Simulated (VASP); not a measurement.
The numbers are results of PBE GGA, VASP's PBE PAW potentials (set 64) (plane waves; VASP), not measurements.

Input for VASP

### KPOINTS
```
Automatic mesh
0
G
9 9 5
```

INCAR:
```
SYSTEM = Pb
PREC = Accurate
ENCUT = 400
EDIFF = 1E-6
NELM = 100
ALGO = Normal
LREAL = .FALSE.
LASPH = .TRUE.
ISMEAR = 1
SIGMA = 0.1
GGA = PE
LMAXMIX = 4
LWAVE = .FALSE.
LCHARG = .FALSE.
ISIF = 2
```

File POSCAR:
```
Pb
1.0
  3.4715900000   0.0000000000   0.0000000000
 -1.7357950000   3.0064850000   0.0000000000
  0.0000000000   0.0000000000   5.9973900000
Pb
2
Cart
 -0.0000017358   2.0043243355   1.4993475000
  1.7357967358   1.0021606645   4.4980425000
```

POTCAR, in this order: Pb_d (PBE.64 set). Program: vasp_std.

Output of the run:

**OUTCAR**
```
 ion  position               nearest neighbor table
   1  0.333  0.667  0.250-   2 3.61   2 3.61   2 3.61   2 3.61   2 3.61   2 3.61
   2  0.667  0.333  0.750-   1 3.61   1 3.61   1 3.61   1 3.61   1 3.61   1 3.61
  LATTYP: Found a hexagonal cell.
 ALAT       =     3.4715900000
 C/A-ratio  =     1.7275628746
 Subroutine PRICEL returns:
 Original cell was already a primitive cell.
 Subroutine GETGRP returns: Found 24 space group operations
The static configuration has the point symmetry D_3d.
 The point group associated with its full space group is D_6h.
The dynamic configuration has the point symmetry D_3d.
 Subroutine INISYM returns: Found 24 space group operations
 Subroutine IBZKPT returns following result:
 Found     36 irreducible k-points:

 Following reciprocal coordinates:
            Coordinates               Weight
  0.000000  0.000000  0.000000      1.000000
  0.111111 -0.000000  0.000000      6.000000
  0.222222 -0.000000  0.000000      6.000000
  0.333333 -0.000000  0.000000      6.000000
  0.444444 -0.000000  0.000000      6.000000
  0.111111  0.111111  0.000000      6.000000
  0.222222  0.111111  0.000000     12.000000
  0.333333  0.111111  0.000000     12.000000
  0.444444  0.111111  0.000000      6.000000
  0.222222  0.222222  0.000000      6.000000
  0.333333  0.222222  0.000000     12.000000
  0.333333  0.333333  0.000000      2.000000
  0.000000  0.000000  0.200000      2.000000
  0.111111 -0.000000  0.200000     12.000000
  0.222222 -0.000000  0.200000     12.000000
  0.333333 -0.000000  0.200000     12.000000
  0.444444 -0.000000  0.200000     12.000000
  0.111111  0.111111  0.200000     12.000000
  0.222222  0.111111  0.200000     24.000000
  0.333333  0.111111  0.200000     24.000000
  0.444444  0.111111  0.200000     12.000000
  0.222222  0.222222  0.200000     12.000000
  0.333333  0.222222  0.200000     24.000000
  0.333333  0.333333  0.200000      4.000000
  0.000000  0.000000  0.400000      2.000000
  0.111111 -0.000000  0.400000     12.000000
  0.222222 -0.000000  0.400000     12.000000
  0.333333 -0.000000  0.400000     12.000000
  0.444444 -0.000000  0.400000     12.000000
  0.111111  0.111111  0.400000     12.000000
  0.222222  0.111111  0.400000     24.000000
  0.333333  0.111111  0.400000     24.000000
  0.444444  0.111111  0.400000     12.000000
  0.222222  0.222222  0.400000     12.000000
  0.333333  0.222222  0.400000     24.000000
  0.333333  0.333333  0.400000      4.000000
   k-points           NKPTS =     36   k-points in BZ     NKDIM =     36   number of bands    NBANDS=     18
   number of dos      NEDOS =    301   number of ions     NIONS =      2
   total plane-waves  NPLWV =  23040
   dimension x,y,z NGX =    24 NGY =   24 NGZ =   40
   dimension x,y,z NGXF=    48 NGYF=   48 NGZF=   80
   ions per type =               2
   PREC   = accura    normal or accurate (medium, high low for compatibility)
   ISTART =      0    job   : 0-new  1-cont  2-samecut
   ICHARG =      2    charge: 1-file 2-atom 10-const
   ISPIN  =      1    spin polarized calculation?
   LNONCOLLINEAR =      F non collinear calculations
   LSORBIT =      F    spin-orbit coupling
   INIWAV =      1    electr: 0-lowe 1-rand  2-diag
   ENCUT  =  400.0 eV  29.40 Ry    5.42 a.u.   5.66  5.66  9.78*2*pi/ulx,y,z
   NELM   =    100;   NELMIN=  2; NELMDL= -5     # of ELM steps
   EDIFF  = 0.1E-05   stopping-criterion for ELM
   LREAL  =      F    real-space projection
   NLSPLINE    = F    spline interpolate recip. space projectors
   LMAXMIX     =    4 max onsite mixed and CHGCAR
   VOSKOWN=      0    Vosko Wilk Nusair interpolation
   EDIFFG = 0.1E-04   stopping-criterion for IOM
...
```

File OSZICAR:
```
       N       E                     dE             d eps       ncg     rms          rms(c)
DAV:   1     0.263495975865E+03    0.26350E+03   -0.12788E+04  1296   0.157E+03
DAV:   2     0.103132559719E+02   -0.25318E+03   -0.25020E+03  1298   0.405E+02
DAV:   3    -0.662566047982E+01   -0.16939E+02   -0.16818E+02  1586   0.135E+02
DAV:   4    -0.708991696605E+01   -0.46426E+00   -0.46343E+00  1550   0.273E+01
DAV:   5    -0.710902084851E+01   -0.19104E-01   -0.19104E-01  1580   0.462E+00    0.719E-01
DAV:   6    -0.709130052315E+01    0.17720E-01   -0.41300E-02  1622   0.286E+00    0.364E-01
DAV:   7    -0.708700963372E+01    0.42909E-02   -0.15871E-02  1668   0.181E+00    0.132E-01
DAV:   8    -0.708692639026E+01    0.83243E-04   -0.98737E-04  1668   0.474E-01    0.131E-02
DAV:   9    -0.708692711529E+01   -0.72503E-06   -0.23214E-05  1572   0.766E-02    0.730E-03
DAV:  10    -0.708692596567E+01    0.11496E-05   -0.26747E-06  1056   0.172E-02    0.147E-03
DAV:  11    -0.708692630816E+01   -0.34249E-06   -0.67681E-07   690   0.156E-02
   1 F= -.70869263E+01 E0= -.70862741E+01  d E =-.195668E-02
```

OUTCAR:
```
------------------------ aborting loop because EDIFF is reached ----------------------------------------
  FORCE on cell =-STRESS in cart. coord.  units (eV):
  Direction    XX          YY          ZZ          XY          YZ          ZX
  --------------------------------------------------------------------------------------
  Total        0.2920632      0.2920632     -0.0175156      0.0000000      0.0000000     -0.0000000
  in kB        7.4754567      7.4754560     -0.4483180      0.0000000      0.0000000     -0.0000000
  external PRESSURE =       4.8341982 kB  Pullay stress =       0.0000000 kB
  volume of cell :       62.60
      direct lattice vectors                 reciprocal lattice vectors
     3.471590000  0.000000000  0.000000000     0.288052449  0.166307166  0.000000000
    -1.735795000  3.006485000  0.000000000     0.000000000  0.332614332  0.000000000
     0.000000000  0.000000000  5.997390000     0.000000000  0.000000000  0.166739198
 POSITION                                       TOTAL-FORCE (eV/Angst)
 -----------------------------------------------------------------------------------
     -0.00000      2.00432      1.49935         0.000000     -0.000000      0.000000
      1.73580      1.00216      4.49804        -0.000000      0.000000      0.000000
 -----------------------------------------------------------------------------------
    total drift:                               -0.000483      0.000279      0.000017
  FREE ENERGIE OF THE ION-ELECTRON SYSTEM (eV)
  ---------------------------------------------------
  free  energy   TOTEN  =        -7.0869263082 eV

  energy  without entropy=       -7.0849696290  energy(sigma->0) =       -7.08627408
```
(Selected blocks of OUTCAR.)

The structure comes from a computed database's Pb entry (P6_3/mmc); how it stands against other phases isn't given here. The cell was not relaxed at this level.
